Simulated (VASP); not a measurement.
Method: PBEsol GGA, VASP's PBE PAW potentials (set 64) (plane waves; VASP 6.6.1).

VASP input:

### INCAR
```
! general
SYSTEM   =  YbSi2
PREC     =  Accurate
ENCUT    =  400   ! plane-wave cut-off (eV)
LREAL    =  F   ! projection in real space or not
LASPH    =  T   ! aspherical one-centre terms

! electronic loop
EDIFF    =  1E-7   ! SCF stop (eV)
NELM     =  100   ! most electronic steps
ALGO     =  Normal   ! blocked Davidson
LMAXMIX  =  6   ! l cut-off of mixed one-centre charges

! smearing
ISMEAR   =  -5   ! tetrahedra, Bloechl

! functional
GGA      =  PS   ! PBEsol

! ions
ISIF     =  2   ! forces and stress, cell fixed

! output
LWAVE    =  F
LCHARG   =  T
LORBIT   =  11
NEDOS    =  601   ! DOS grid
```

**POSCAR**
```
YbSi2
1
    4.0332953117     0.0000000000     0.0000000000
   -2.0166476559     3.4929364462     0.0000000000
   -0.0000000000     0.0000000000     4.0194051383
Yb Si
1 2
Direct
  0.0000000000   0.0000000000   0.0000000000
  0.3333330000   0.6666670000   0.5000000000
  0.6666670000   0.3333330000   0.5000000000
```

File KPOINTS:
```
Automatic mesh
0
Gamma
10 10 9
0 0 0
```

POTCAR, in this order: Yb_2 Si (PBE.64 set). Program: vasp_std.

Output

OSZICAR:
```
       N       E                     dE             d eps       ncg     rms          rms(c)
DAV:   1     0.326274448819E+02    0.32627E+02   -0.62673E+03  1768   0.982E+02
DAV:   2    -0.131571073134E+02   -0.45785E+02   -0.43185E+02  1936   0.186E+02
DAV:   3    -0.146257317294E+02   -0.14686E+01   -0.14170E+01  2136   0.256E+01
DAV:   4    -0.146444983376E+02   -0.18767E-01   -0.19177E-01  2032   0.315E+00
DAV:   5    -0.146447550108E+02   -0.25667E-03   -0.26760E-03  2112   0.389E-01    0.155E+01
DAV:   6    -0.146032244639E+02    0.41531E-01   -0.58317E-02  2000   0.145E+00    0.947E+00
DAV:   7    -0.145992036041E+02    0.40209E-02   -0.67630E-02  2012   0.172E+00    0.431E-01
DAV:   8    -0.145977261276E+02    0.14775E-02   -0.12066E-02  1920   0.689E-01    0.148E-01
DAV:   9    -0.145976894680E+02    0.36660E-04   -0.25217E-04  2076   0.135E-01    0.765E-02
DAV:  10    -0.145976884517E+02    0.10163E-05   -0.52800E-06  2008   0.183E-02    0.200E-02
DAV:  11    -0.145976996133E+02   -0.11162E-04   -0.30279E-06  2072   0.964E-03    0.840E-03
DAV:  12    -0.145976980155E+02    0.15978E-05   -0.14042E-07  1528   0.307E-03    0.346E-03
DAV:  13    -0.145976966386E+02    0.13769E-05   -0.67499E-08  1176   0.196E-03    0.568E-04
DAV:  14    -0.145976963597E+02    0.27887E-06   -0.62396E-09  1068   0.681E-04    0.947E-05
DAV:  15    -0.145976963421E+02    0.17625E-07   -0.76649E-10  1016   0.214E-04
   1 F= -.14597696E+02 E0= -.14597696E+02  d E =0.000000E+00
```

OUTCAR:
```
------------------------ aborting loop because EDIFF is reached ----------------------------------------
  FORCE on cell =-STRESS in cart. coord.  units (eV):
  Direction    XX          YY          ZZ          XY          YZ          ZX
  --------------------------------------------------------------------------------------
  Total       -0.1501893     -0.1501893     -0.0402674      0.0000000      0.0000000      0.0000000
  in kB       -4.2494926     -4.2494932     -1.1393369      0.0000000      0.0000000      0.0000000
  external PRESSURE =      -3.2127742 kB  Pullay stress =       0.0000000 kB
  volume of cell :       56.63
      direct lattice vectors                 reciprocal lattice vectors
     4.033295312  0.000000000  0.000000000     0.247936222  0.143146034  0.000000000
    -2.016647656  3.492936446  0.000000000     0.000000000  0.286292068  0.000000000
     0.000000000  0.000000000  4.019405138     0.000000000  0.000000000  0.248793034
 POSITION                                       TOTAL-FORCE (eV/Angst)
 -----------------------------------------------------------------------------------
      0.00000      0.00000      0.00000        -0.000000      0.000000      0.000000
     -0.00000      2.32863      2.00970         0.000000      0.000000      0.000000
      2.01665      1.16431      2.00970        -0.000000      0.000000      0.000000
 -----------------------------------------------------------------------------------
    total drift:                               -0.000000     -0.000000      0.000000
  FREE ENERGIE OF THE ION-ELECTRON SYSTEM (eV)
  ---------------------------------------------------
  free  energy   TOTEN  =       -14.5976963421 eV

  energy  without entropy=      -14.5976963421  energy(sigma->0) =      -14.59769634

 total charge

# of ion       s       p       d       tot
------------------------------------------
    1        0.300   6.544   0.833   7.676
    2        0.756   0.923   0.000   1.679
    3        0.756   0.923   0.000   1.679
--------------------------------------------------
tot          1.811   8.390   0.833  11.033
```
(Selected blocks of OUTCAR.)

The Yb_2 potential freezes a full 4f shell in the core, which holds Yb divalent and non-magnetic. 4f states near the Fermi level and any trivalent or mixed-valent Yb, with its moment, are missing. For a metal the tetrahedron method with Blöchl corrections gives inexact stress and forces.

The structure comes from a measured YbSi2 entry (P6/mmm) of the Crystallography Open Database, whose conditions weren't checked. It was relaxed first, which changed the volume by +12 %. Divalent Yb is larger than trivalent Yb, so so large a growth may come from the fixed valence, and the cell shouldn't be taken as that of the real compound.
